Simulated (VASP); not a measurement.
Output of a VASP run:

File OSZICAR:
```
       N       E                     dE             d eps       ncg     rms          rms(c)
DAV:   1     0.933670632967E+02    0.93367E+02   -0.80351E+03   968   0.997E+02
DAV:   2    -0.103630383121E+02   -0.10373E+03   -0.10185E+03  1254   0.195E+02
DAV:   3    -0.138486546808E+02   -0.34856E+01   -0.34579E+01  1135   0.394E+01
DAV:   4    -0.138944485921E+02   -0.45794E-01   -0.45790E-01  1368   0.488E+00
DAV:   5    -0.138949015514E+02   -0.45296E-03   -0.45296E-03  1199   0.370E-01    0.137E+01
DAV:   6    -0.136334608475E+02    0.26144E+00   -0.24392E+00   995   0.147E+01    0.953E+00
DAV:   7    -0.135247487785E+02    0.10871E+00   -0.63422E-01   981   0.806E+00    0.396E+00
DAV:   8    -0.134982110331E+02    0.26538E-01   -0.69119E-02  1044   0.241E+00    0.981E-01
DAV:   9    -0.134967584112E+02    0.14526E-02   -0.98375E-03  1114   0.909E-01    0.389E-01
DAV:  10    -0.134969075239E+02   -0.14911E-03   -0.12046E-03  1107   0.291E-01    0.874E-02
DAV:  11    -0.134968763208E+02    0.31203E-04   -0.15455E-04  1163   0.121E-01    0.330E-02
DAV:  12    -0.134968749288E+02    0.13920E-05   -0.17866E-05  1086   0.301E-02    0.283E-02
DAV:  13    -0.134968755796E+02   -0.65078E-06   -0.25910E-06  1076   0.109E-02
   1 F= -.13496876E+02 E0= -.13495901E+02  d E =-.292468E-02
```

### OUTCAR
```
------------------------ aborting loop because EDIFF is reached ----------------------------------------
  FORCE on cell =-STRESS in cart. coord.  units (eV):
  Direction    XX          YY          ZZ          XY          YZ          ZX
  --------------------------------------------------------------------------------------
  Total        2.7309186      2.7309180      2.4138752      0.0000000      0.0000000      0.0000000
  in kB       59.5947721     59.5947592     52.6761725      0.0000000      0.0000000      0.0000000
  external PRESSURE =      57.2885679 kB  Pullay stress =       0.0000000 kB
  volume of cell :       73.42
      direct lattice vectors                 reciprocal lattice vectors
     2.015000000 -3.490082000  0.000000000     0.248138958 -0.143263110  0.000000000
     2.015000000  3.490082000  0.000000000     0.248138958  0.143263110  0.000000000
     0.000000000  0.000000000  5.220000000     0.000000000  0.000000000  0.191570881
  FREE ENERGIE OF THE ION-ELECTRON SYSTEM (eV)
  ---------------------------------------------------
  free  energy   TOTEN  =       -13.4968755796 eV

  energy  without entropy=      -13.4939509023  energy(sigma->0) =      -13.49590069
```
(Selected blocks of OUTCAR.)

### POSCAR
```
PtTe2
1
    2.0150000000    -3.4900820000     0.0000000000
    2.0150000000     3.4900820000     0.0000000000
    0.0000000000     0.0000000000     5.2200000000
Te Pt
2 1
Direct
  0.3333330000   0.6666670000   0.2540000000
  0.6666670000   0.3333330000   0.7460000000
  0.0000000000   0.0000000000   0.0000000000
```

Q: Reconstruct the remaining input files.

A: This is not unique; one that fits is the input of the run itself, PBE GGA, plane waves, VASP's PBE PAW potentials (set 64).

**INCAR**
```
LMAXMIX=6   ! l cut-off of mixed one-centre charges
PREC=Accurate
ISMEAR=1   ! Methfessel-Paxton
EDIFF=1E-6   ! SCF stop (eV)
GGA=PE   ! PBE
LWAVE=F
NELM=100   ! most electronic steps
SIGMA=0.1
ENCUT=400
LREAL=F   ! projection in real space or not
ISIF=2   ! forces and stress, cell fixed
ALGO=Normal   ! blocked Davidson
LCHARG=F
LASPH=T   ! aspherical one-centre terms
SYSTEM=PtTe2
```

### KPOINTS
```
Automatic mesh
0
Gamma
7 7 5
0 0 0
```

POTCAR, in this order: Te Pt (PBE.64 set). Program: vasp_std.

The compound is PtTe2 in the 1T layered structure. The cell was not relaxed at this level.
